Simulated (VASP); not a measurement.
VASP ran on this input.

POSCAR:
```
HfS2
1
    1.8150000000     3.1436720000     0.0000000000
    1.8150000000    -3.1436720000     0.0000000000
    0.0000000000     0.0000000000     5.8500000000
Hf S
1 2
Direct
  0.0000000000   0.0000000000   0.0000000000
  0.6666670000   0.3333330000   0.2500000000
  0.3333330000   0.6666670000   0.7500000000
```

INCAR:
```
SYSTEM = HfS2
PREC = Accurate
ENCUT = 400
EDIFF = 1E-6
NELM = 100
ALGO = Normal
LREAL = .FALSE.
LASPH = .TRUE.
ISMEAR = 0
SIGMA = 0.05
GGA = PE
LMAXMIX = 6
LWAVE = .FALSE.
LCHARG = .FALSE.
ISIF = 2
```

**KPOINTS**
```
Automatic mesh
0
Gamma
6 6 4
0 0 0
```

POTCAR, in this order: Hf_pv S (PBE.64 set). Program: vasp_std.

The resulting files:

standard output:
```
 -----------------------------------------------------------------------------
|                                                                             |
|     EEEEEEE  RRRRRR   RRRRRR   OOOOOOO  RRRRRR      ###     ###     ###     |
|     E        R     R  R     R  O     O  R     R     ###     ###     ###     |
|     E        R     R  R     R  O     O  R     R     ###     ###     ###     |
|     EEEEE    RRRRRR   RRRRRR   O     O  RRRRRR       #       #       #      |
|     E        R   R    R   R    O     O  R   R                               |
|     E        R    R   R    R   O     O  R    R      ###     ###     ###     |
|     EEEEEEE  R     R  R     R  OOOOOOO  R     R     ###     ###     ###     |
|                                                                             |
|     ERROR: the triple product of the basis vectors is negative exchange     |
|     two basis vectors                                                       |
|                                                                             |
|       ---->  I REFUSE TO CONTINUE WITH THIS SICK JOB ... BYE!!! <----       |
|                                                                             |
 -----------------------------------------------------------------------------
```

### Question
From input and log, find the fault in this run and mend it.

### Answer
The cause: the lattice vectors form a left-handed set. VASP stops with an error: ERROR: the triple product of the basis vectors is negative exchange two basis vectors ----> I REFUSE TO CONTINUE WITH THIS SICK JOB ... BYE!!! <---- To mend it, correct POSCAR.
### POSCAR
```
HfS2
1
    1.8150000000    -3.1436720000     0.0000000000
    1.8150000000     3.1436720000     0.0000000000
    0.0000000000     0.0000000000     5.8500000000
Hf S
1 2
Direct
  0.0000000000   0.0000000000   0.0000000000
  0.3333330000   0.6666670000   0.2500000000
  0.6666670000   0.3333330000   0.7500000000
```
The mended run (PBE GGA, plane waves, VASP's PBE PAW potentials (set 64)) converges, and its OSZICAR ends with
```
   1 F= -.22871589E+02 E0= -.22871589E+02  d E =-.100522E-18
```

The compound is HfS2 in the 1T layered structure. The cell was not relaxed at this level.
